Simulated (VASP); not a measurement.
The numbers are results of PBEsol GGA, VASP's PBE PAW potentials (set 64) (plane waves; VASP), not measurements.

A VASP calculation is set up with these files.

**KPOINTS**
```
Automatic mesh
0
Gamma
16 16 14
0 0 0
```

File POSCAR:
```
MoN
5.6885370
  0.4999999631   0.0000000041   0.0000000000
 -0.2499998866   0.4330127029   0.0000000000
  0.0000000000   0.0000000000   0.4974522804
Mo N
1 1
Cart
  0.0000000000   0.0000000000   0.4974522804
  0.2500002632   0.1443374260   0.2487261402
```

**INCAR**
```
# general
SYSTEM =MoN
PREC   =Accurate
ENCUT  =520   # plane-wave cut-off (eV)
LREAL  =.FALSE.   # projection in real space or not
LASPH  =.TRUE.   # aspherical one-centre terms

# electronic loop
EDIFF  =1E-7
NELM   =100
ALGO   =Normal   # blocked Davidson
LMAXMIX=4   # l cut-off of mixed one-centre charges

# smearing
ISMEAR =-5   # tetrahedra, Bloechl

# functional
GGA    =PS   # PBEsol

# ions
ISIF   =2   # forces and stress, cell fixed

# output
LWAVE  =.FALSE.
LCHARG =.TRUE.
LORBIT =11
NEDOS  =601
```

POTCAR, in this order: Mo_sv N (PBE.64 set). Program: vasp_std.

The resulting files:

**OUTCAR**
```
 ion  position               nearest neighbor table
   1  0.000  0.000  0.000-   2 2.17   2 2.17   2 2.17   2 2.17   2 2.17   2 2.17
   2  0.667  0.333  0.500-   1 2.17   1 2.17   1 2.17   1 2.17   1 2.17   1 2.17
  LATTYP: Found a hexagonal cell.
 ALAT       =     2.8442682902
 C/A-ratio  =     0.9949046342
 Subroutine PRICEL returns:
 Original cell was already a primitive cell.
 Subroutine GETGRP returns: Found 12 space group operations
The static configuration has the point symmetry D_3h.
The dynamic configuration has the point symmetry D_3h.
 Subroutine INISYM returns: Found 12 space group operations
 Subroutine IBZKPT returns following result:
 Found    240 irreducible k-points:

 Following reciprocal coordinates:
            Coordinates               Weight
  0.000000  0.000000  0.000000      1.000000
  0.062500  0.000000  0.000000      6.000000
  0.125000  0.000000  0.000000      6.000000
  0.187500  0.000000  0.000000      6.000000
  0.250000  0.000000  0.000000      6.000000
  0.312500  0.000000  0.000000      6.000000
  0.375000  0.000000  0.000000      6.000000
  0.437500  0.000000  0.000000      6.000000
  0.500000  0.000000  0.000000      3.000000
  0.062500  0.062500  0.000000      6.000000
  0.125000  0.062500  0.000000     12.000000
  0.187500  0.062500  0.000000     12.000000
  0.250000  0.062500  0.000000     12.000000
  0.312500  0.062500  0.000000     12.000000
  0.375000  0.062500  0.000000     12.000000
  0.437500  0.062500  0.000000     12.000000
  0.125000  0.125000  0.000000      6.000000
  0.187500  0.125000  0.000000     12.000000
  0.250000  0.125000  0.000000     12.000000
  0.312500  0.125000  0.000000     12.000000
  0.375000  0.125000  0.000000     12.000000
  0.437500  0.125000  0.000000      6.000000
  0.187500  0.187500  0.000000      6.000000
  0.250000  0.187500  0.000000     12.000000
  0.312500  0.187500  0.000000     12.000000
  0.375000  0.187500  0.000000     12.000000
  0.250000  0.250000  0.000000      6.000000
  0.312500  0.250000  0.000000     12.000000
  0.375000  0.250000  0.000000      6.000000
  0.312500  0.312500  0.000000      6.000000
  0.000000  0.000000  0.071429      2.000000
  0.062500  0.000000  0.071429     12.000000
  0.125000  0.000000  0.071429     12.000000
  0.187500  0.000000  0.071429     12.000000
  0.250000  0.000000  0.071429     12.000000
  0.312500  0.000000  0.071429     12.000000
  0.375000  0.000000  0.071429     12.000000
  0.437500  0.000000  0.071429     12.000000
  0.500000  0.000000  0.071429      6.000000
  0.062500  0.062500  0.071429     12.000000
   k-points           NKPTS =    240   k-points in BZ     NKDIM =    240   number of bands    NBANDS=     13
   number of dos      NEDOS =    601   number of ions     NIONS =      2
   total plane-waves  NPLWV =  13824
   dimension x,y,z NGX =    24 NGY =   24 NGZ =   24
   dimension x,y,z NGXF=    48 NGYF=   48 NGZF=   48
   ions per type =               1   1
   PREC   = accura    normal or accurate (medium, high low for compatibility)
   ISTART =      0    job   : 0-new  1-cont  2-samecut
   ICHARG =      2    charge: 1-file 2-atom 10-const
   ISPIN  =      1    spin polarized calculation?
   LNONCOLLINEAR =      F non collinear calculations
   LSORBIT =      F    spin-orbit coupling
   INIWAV =      1    electr: 0-lowe 1-rand  2-diag
   ENCUT  =  520.0 eV  38.22 Ry    6.18 a.u.   5.29  5.29  5.26*2*pi/ulx,y,z
   NELM   =    100;   NELMIN=  2; NELMDL= -5     # of ELM steps
   EDIFF  = 0.1E-06   stopping-criterion for ELM
   LREAL  =      F    real-space projection
   NLSPLINE    = F    spline interpolate recip. space projectors
...
```

OSZICAR:
```
       N       E                     dE             d eps       ncg     rms          rms(c)
DAV:   1     0.132732592967E+03    0.13273E+03   -0.10864E+04  6253   0.147E+03
DAV:   2    -0.200515652302E+02   -0.15278E+03   -0.15001E+03  7635   0.402E+02
DAV:   3    -0.239784119503E+02   -0.39268E+01   -0.38907E+01  7152   0.651E+01
DAV:   4    -0.240085039632E+02   -0.30092E-01   -0.30079E-01  6995   0.537E+00
DAV:   5    -0.240086850663E+02   -0.18110E-03   -0.18093E-03  6931   0.399E-01    0.317E+01
DAV:   6    -0.217487449894E+02    0.22599E+01   -0.13227E+01  6991   0.354E+01    0.851E+00
DAV:   7    -0.214300247348E+02    0.31872E+00   -0.16119E+00  6805   0.120E+01    0.831E+00
DAV:   8    -0.213896699976E+02    0.40355E-01   -0.20469E-01  6475   0.491E+00    0.797E-01
DAV:   9    -0.213871491930E+02    0.25208E-02   -0.73329E-03  6510   0.107E+00    0.206E-01
DAV:  10    -0.213868469148E+02    0.30228E-03   -0.23490E-03  6595   0.549E-01    0.868E-02
DAV:  11    -0.213868321743E+02    0.14740E-04   -0.13066E-04  6380   0.143E-01    0.697E-02
DAV:  12    -0.213868331254E+02   -0.95115E-06   -0.24553E-05  6360   0.554E-02    0.360E-03
DAV:  13    -0.213868334639E+02   -0.33850E-06   -0.51488E-07  7335   0.758E-03    0.118E-03
DAV:  14    -0.213868332378E+02    0.22618E-06   -0.25455E-08  3125   0.173E-03    0.261E-04
DAV:  15    -0.213868333255E+02   -0.87735E-07   -0.23345E-09  3120   0.616E-04
   1 F= -.21386833E+02 E0= -.21386833E+02  d E =0.000000E+00
```

**OUTCAR**
```
------------------------ aborting loop because EDIFF is reached ----------------------------------------
  FORCE on cell =-STRESS in cart. coord.  units (eV):
  Direction    XX          YY          ZZ          XY          YZ          ZX
  --------------------------------------------------------------------------------------
  Total        0.0486889      0.0486889     -0.1023085      0.0000000     -0.0000000      0.0000000
  in kB        3.9347461      3.9347467     -8.2679636      0.0000009     -0.0000000      0.0000000
  external PRESSURE =      -0.1328236 kB  Pullay stress =       0.0000000 kB
  volume of cell :       19.83
      direct lattice vectors                 reciprocal lattice vectors
     2.844268290  0.000000023  0.000000000     0.351584272  0.202987181  0.000000000
    -1.422133605  2.463208782  0.000000000    -0.000000003  0.405974517  0.000000000
     0.000000000  0.000000000  2.829775703     0.000000000  0.000000000  0.353384899
  FREE ENERGIE OF THE ION-ELECTRON SYSTEM (eV)
  ---------------------------------------------------
  free  energy   TOTEN  =       -21.3868333255 eV

  energy  without entropy=      -21.3868333255  energy(sigma->0) =      -21.38683333

 total charge

# of ion       s       p       d       tot
------------------------------------------
    1        2.293   6.253   4.047  12.593
    2        1.233   2.451   0.000   3.684
--------------------------------------------------
tot          3.526   8.704   4.047  16.277
```
(Selected blocks of OUTCAR.)

For a metal the tetrahedron method with Blöchl corrections gives inexact stress and forces.

The structure was generated: MoN was put into the WC type (P-6m2), which need not be its known phase. It was relaxed first, which changed the volume by +15 %. The electron count is odd and the run is not spin-polarised, which forces a metal.
